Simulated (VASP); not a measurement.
Write the native input for VASP 6.6.1 that does the following.

```yaml
Task: relaxation of the atoms
Functional: PBE
Dispersion: MBD
Potentials_or_basis: VASP PAW PBE potentials, release 64 (W_sv, C, O)
Cutoff: 520 eV
k_mesh: 1 × 1 × 1
Occupations: gaussian, width 0.01 eV
Spin: no spin polarisation
Further_INCAR_settings: ALGO = Normal; EDIFF = 1e-06; IBRION = 2; EDIFFG = -0.02; NSW = 60
```

The structure of WC6O6 lies in POSCAR:

```
WC6O6
1.0
   15.0000000000      0.0000000000      0.0000000000
    0.0000000000     15.3000000000      0.0000000000
    0.0000000000      0.0000000000     15.6000000000
W C O
1 6 6
Direct
    0.5000000000      0.5000000000      0.5000000000
    0.6373333300      0.5000000000      0.5000000000
    0.3626666700      0.5000000000      0.5000000000
    0.5000000000      0.6346405200      0.5000000000
    0.5000000000      0.3653594800      0.5000000000
    0.5000000000      0.5000000000      0.6320512800
    0.5000000000      0.5000000000      0.3679487200
    0.7140000000      0.5000000000      0.5000000000
    0.2860000000      0.5000000000      0.5000000000
    0.5000000000      0.7098039200      0.5000000000
    0.5000000000      0.2901960800      0.5000000000
    0.5000000000      0.5000000000      0.7057692300
    0.5000000000      0.5000000000      0.2942307700
```

These files were run (other wordings do the same):

INCAR

```
SYSTEM = WC6O6
PREC = Accurate
ENCUT = 520
EDIFF = 1E-6
ISMEAR = 0
SIGMA = 0.01
LREAL = .FALSE.
LASPH = .TRUE.
NELM = 80
ALGO = Normal
ISIF = 2
LWAVE = .FALSE.
LCHARG = .FALSE.
GGA = PE
IVDW = 202
IBRION = 2
NSW = 60
EDIFFG = -0.02
```

KPOINTS

```
regular mesh
0
G
  1 1 1
  0 0 0
```

Potentials or basis: VASP PAW PBE potentials, release 64 (W_sv, C, O).

Command:

```sh
$ cat potpaw_PBE.64/W_sv/POTCAR potpaw_PBE.64/C/POTCAR potpaw_PBE.64/O/POTCAR > POTCAR
$ mpirun -np 4 vasp_gam > vasp.out
```

Results of the run:

```json
{
  "Energy gained by relaxing": "2.5 meV/atom",
  "Ionic steps": "7",
  "Largest force after relaxing": "0.013 eV/Å",
  "Gap between the frontier levels": "3.50 eV",
  "Hirshfeld charges": "W +0.22; C +0.06; O -0.09 e",
  "Dispersion energy per atom": "-0.033 eV"
}
```

Caveat: the standard files for N, O and F lose accuracy on very short bonds; spin-orbit coupling is left out, which moves the levels of the heavy elements.

Run time: 10 min on 4 MPI ranks on Intel(R) Xeon(R) 6975P-C (Granite Rapids), with other jobs on the host, peak memory 0.96 GiB a rank.
